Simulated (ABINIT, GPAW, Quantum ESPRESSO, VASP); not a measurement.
# Code comparison for N2 (P4_2/mnm, 4 atoms in the cell)

Self-consistent single point.

```yaml
crystal:
  lattice:
    - [4.14736, 0.00000, 0.00000]
    - [0.00000, 4.14736, 0.00000]
    - [0.00000, 0.00000, 5.42877]
  atoms:
    - { symbol: N, position: [0.90428, 0.90428, 0.00000] }
    - { symbol: N, position: [0.09572, 0.09572, 0.00000] }
    - { symbol: N, position: [0.59572, 0.40428, 0.50000] }
    - { symbol: N, position: [0.40428, 0.59572, 0.50000] }
```

Shared settings, as Quantum ESPRESSO writes them: occupations = fixed; K_POINTS = automatic 3 3 2 0 0 0. Potentials and cutoffs stand in the table.

```tsv
code	model	pressure (GPa)	largest force (eV/Å)	gap on the mesh (eV)	cutoff
Quantum ESPRESSO	PBEsol, PseudoDojo standard norm-conserving (PBESOL) pseudopotentials	-3.24	2.707	6.794	85 Ry
VASP	PBEsol, VASP's PBE PAW potentials (set 64)	-4.95	1.142	–	400 eV
ABINIT	PBEsol, norm-conserving pseudopotentials (PseudoDojo nc-sr-04 PBEsol standard)	-3.25	2.707	6.794	42 Ha
GPAW	PBEsol, GPAW PAW datasets PBEsol (made by gpaw-setup)	–	3.008	6.826	950 eV
```

A dash marks a value that a program does not give, or that is left out as unsure.

No gap is tabulated for VASP: it is not read from that output, or partly filled or unconverged empty levels leave it unsure.

Gaps are read on the mesh.

The spread over the programs that give each value: pressure within 1.71 GPa; largest force within 1.866 eV/Å; gap on the mesh within 0.032 eV.

The pressure of GPAW is left out: its cutoff lies under the one at which its stress was checked. In the pressure, VASP (by 1.70) lies more than 1 GPa from the median of the plane-wave programs. In the force vectors, VASP (by 1.565) and GPAW (by 0.301) lie more than 0.08 eV/Å from the median of the plane-wave programs.

On the base mesh (6 6 4 0 0 0) the same programs gave: ABINIT pressure -3.25 GPa, gap on the mesh 6.748 eV; GPAW gap on the mesh 6.779 eV; Quantum ESPRESSO pressure -3.24 GPa, gap on the mesh 6.748 eV; VASP pressure -4.96 GPa.

VASP's run is marked for a possible Pulay error in its stress at this cutoff; no cutoff test was made.

VASP ran the fixed occupations as a Gaussian smearing of 0.01 eV.

The starting cell comes from a database of computed structures (which also holds hypothetical and non-ambient phases and stackings), without a prior relaxation at this level. Its lattice was rescaled by a random factor within 2.5 % of one.

Left out of this page: unnamed code, FLEUR and SIESTA (not drawn, or without a comparable value); CP2K (on another mesh).
